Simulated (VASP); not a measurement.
Level of theory: PBEsol GGA, VASP's PBE PAW potentials (set 64) (plane waves; VASP).

Input for VASP

**POSCAR**
```
HgO
1
    3.7473100000     0.0000000000     0.0000000000
   -1.8736550000     3.2452660000     0.0000000000
    0.0000000000     0.0000000000     8.8990300000
Hg O
3 3
Direct
  0.7653300000   0.7653300000   0.0000000000
  0.2346700000   0.0000000000   0.6666670000
  0.0000000000   0.2346700000   0.3333330000
  0.4449200000   0.4449200000   0.5000000000
  0.5550800000   0.0000000000   0.1666670000
  0.0000000000   0.5550800000   0.8333330000
```

**INCAR**
```
! general
SYSTEM  = HgO
PREC    = Accurate
ENCUT   = 400   ! plane-wave cut-off (eV)
LREAL   = F   ! projection in real space or not
LASPH   = T

! electronic loop
EDIFF   = 1E-6   ! SCF stop (eV)
NELM    = 100   ! most electronic steps
ALGO    = Normal   ! blocked Davidson
LMAXMIX = 6   ! l cut-off of mixed one-centre charges

! smearing
ISMEAR  = 0   ! Gaussian
SIGMA   = 0.01   ! width (eV)

! functional
GGA     = PS   ! PBEsol

! ions
ISIF    = 2

! output
LWAVE   = F
LCHARG  = F
```

### KPOINTS
```
Automatic mesh
0
Gamma
8 8 3
0 0 0
```

POTCAR, in this order: Hg O (PBE.64 set). Program: vasp_std.

The resulting files:

### OSZICAR
```
       N       E                     dE             d eps       ncg     rms          rms(c)
DAV:   1     0.395939624000E+03    0.39594E+03   -0.24632E+04  1600   0.133E+03
DAV:   2     0.181444571247E+01   -0.39413E+03   -0.38397E+03  1776   0.377E+02
DAV:   3    -0.238189490456E+02   -0.25633E+02   -0.25433E+02  1904   0.986E+01
DAV:   4    -0.240955751943E+02   -0.27663E+00   -0.27651E+00  1680   0.110E+01
DAV:   5    -0.240981375418E+02   -0.25623E-02   -0.25622E-02  1888   0.928E-01    0.217E+01
DAV:   6    -0.194064281565E+02    0.46917E+01   -0.24413E+01  2384   0.528E+01    0.151E+01
DAV:   7    -0.192211639759E+02    0.18526E+00   -0.28767E+00  1600   0.126E+01    0.890E+00
DAV:   8    -0.191930859942E+02    0.28078E-01   -0.12639E+00  1736   0.662E+00    0.219E+00
DAV:   9    -0.191153081843E+02    0.77778E-01   -0.29447E-01  2152   0.382E+00    0.475E-01
DAV:  10    -0.191170351366E+02   -0.17270E-02   -0.30048E-02  1672   0.109E+00    0.206E-01
DAV:  11    -0.191170444048E+02   -0.92682E-05   -0.19902E-03  1912   0.261E-01    0.987E-02
DAV:  12    -0.191170365740E+02    0.78308E-05   -0.39533E-04  1832   0.130E-01    0.206E-02
DAV:  13    -0.191170395741E+02   -0.30001E-05   -0.26723E-05  1712   0.328E-02    0.654E-03
DAV:  14    -0.191170403043E+02   -0.73024E-06   -0.23954E-06  1456   0.899E-03
   1 F= -.19117040E+02 E0= -.19117040E+02  d E =-.120845E-16
```

OUTCAR:
```
------------------------ aborting loop because EDIFF is reached ----------------------------------------
  FORCE on cell =-STRESS in cart. coord.  units (eV):
  Direction    XX          YY          ZZ          XY          YZ          ZX
  --------------------------------------------------------------------------------------
  Total       -4.9114281     -4.9114291     -5.9207479      0.0000000      0.0000000     -0.0000000
  in kB      -72.7119475    -72.7119629    -87.6545696      0.0000000      0.0000000     -0.0000000
  external PRESSURE =     -77.6928267 kB  Pullay stress =       0.0000000 kB
  volume of cell :      108.22
      direct lattice vectors                 reciprocal lattice vectors
     3.747310000  0.000000000  0.000000000     0.266858093  0.154070575  0.000000000
    -1.873655000  3.245266000  0.000000000     0.000000000  0.308141151  0.000000000
     0.000000000  0.000000000  8.899030000     0.000000000  0.000000000  0.112371798
  FREE ENERGIE OF THE ION-ELECTRON SYSTEM (eV)
  ---------------------------------------------------
  free  energy   TOTEN  =       -19.1170403043 eV

  energy  without entropy=      -19.1170403043  energy(sigma->0) =      -19.11704030
```
(Selected blocks of OUTCAR.)

At this cut-off the stress carries a Pulay error, which pulls relaxed volumes low.

The structure comes from a computed database's HgO entry (P3_221); how it stands against other phases isn't given here. The cell was not relaxed at this level.
